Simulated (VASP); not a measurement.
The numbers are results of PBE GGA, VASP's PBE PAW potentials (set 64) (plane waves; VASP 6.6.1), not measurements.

The input files of a VASP run:

**INCAR**
```
SYSTEM  =  Eu
PREC  =  Accurate; ENCUT  =  250; LREAL  =  .False.
LASPH  =  .True.
EDIFF  =  1E-6; NELM  =  100; ALGO  =  Normal
LMAXMIX  =  6
ISMEAR  =  1; SIGMA  =  0.1
GGA  =  PE
ISIF  =  2
LWAVE  =  .False.; LCHARG  =  .False.
```

File POSCAR:
```
Eu
1
   -2.3358000000     2.3358000000     2.3358000000
    2.3358000000    -2.3358000000     2.3358000000
    2.3358000000     2.3358000000    -2.3358000000
Eu
1
Direct
  0.0000000000   0.0000000000   0.0000000000
```

### KPOINTS
```
kpoints
0
Gamma
  10 10 10
```

POTCAR, in this order: Eu_2 (PBE.64 set). Program: vasp_std.

The resulting files:

OSZICAR:
```
       N       E                     dE             d eps       ncg     rms          rms(c)
DAV:   1     0.159693568614E+01    0.15969E+01   -0.28295E+03   936   0.468E+02
DAV:   2    -0.175389620138E+01   -0.33508E+01   -0.32943E+01  1216   0.538E+01
DAV:   3    -0.180817670096E+01   -0.54280E-01   -0.54102E-01   976   0.452E+00
DAV:   4    -0.180870393726E+01   -0.52724E-03   -0.52717E-03  1280   0.739E-01
DAV:   5    -0.180870463904E+01   -0.70178E-06   -0.70158E-06   976   0.187E-02    0.607E+00
DAV:   6    -0.181963912905E+01   -0.10934E-01   -0.14922E-03  1176   0.375E-01    0.362E+00
DAV:   7    -0.182572625965E+01   -0.60871E-02   -0.36853E-03  1112   0.572E-01    0.562E-02
DAV:   8    -0.182577130958E+01   -0.45050E-04   -0.12047E-04  1288   0.884E-02    0.129E-02
DAV:   9    -0.182577795704E+01   -0.66475E-05   -0.63664E-06  1152   0.189E-02    0.515E-03
DAV:  10    -0.182577763734E+01    0.31970E-06   -0.17646E-06  1136   0.103E-02
   1 F= -.18257776E+01 E0= -.18256074E+01  d E =-.510611E-03
```

File OUTCAR:
```
------------------------ aborting loop because EDIFF is reached ----------------------------------------
  FORCE on cell =-STRESS in cart. coord.  units (eV):
  Direction    XX          YY          ZZ          XY          YZ          ZX
  --------------------------------------------------------------------------------------
  Total       -0.4748323     -0.4748323     -0.4748323     -0.0000000      0.0000000      0.0000000
  in kB      -14.9239523    -14.9239523    -14.9239523     -0.0000000      0.0000000      0.0000000
  external PRESSURE =     -14.9239523 kB  Pullay stress =       0.0000000 kB
  volume of cell :       50.98
      direct lattice vectors                 reciprocal lattice vectors
    -2.335800000  2.335800000  2.335800000     0.000000000  0.214059423  0.214059423
     2.335800000 -2.335800000  2.335800000     0.214059423  0.000000000  0.214059423
     2.335800000  2.335800000 -2.335800000     0.214059423  0.214059423  0.000000000
 POSITION                                       TOTAL-FORCE (eV/Angst)
 -----------------------------------------------------------------------------------
      0.00000      0.00000      0.00000        -0.000000     -0.000000     -0.000000
 -----------------------------------------------------------------------------------
    total drift:                                0.000000      0.000000      0.000000
  FREE ENERGIE OF THE ION-ELECTRON SYSTEM (eV)
  ---------------------------------------------------
  free  energy   TOTEN  =        -1.8257776373 eV

  energy  without entropy=       -1.8252670264  energy(sigma->0) =       -1.82560743
```
(Selected blocks of OUTCAR.)

The 4f electrons are frozen in the core of the lanthanide potential, so the 4f levels and their magnetism are missing from this metal. Stress from a finite plane-wave basis can carry a Pulay error, which pulls relaxed volumes low where the cut-off is too small.

The compound is Eu in the bcc structure. The cell was not relaxed at this level. The run is one of a series of settings (ENCUT = 250 against the base run), some of them coarse on purpose.
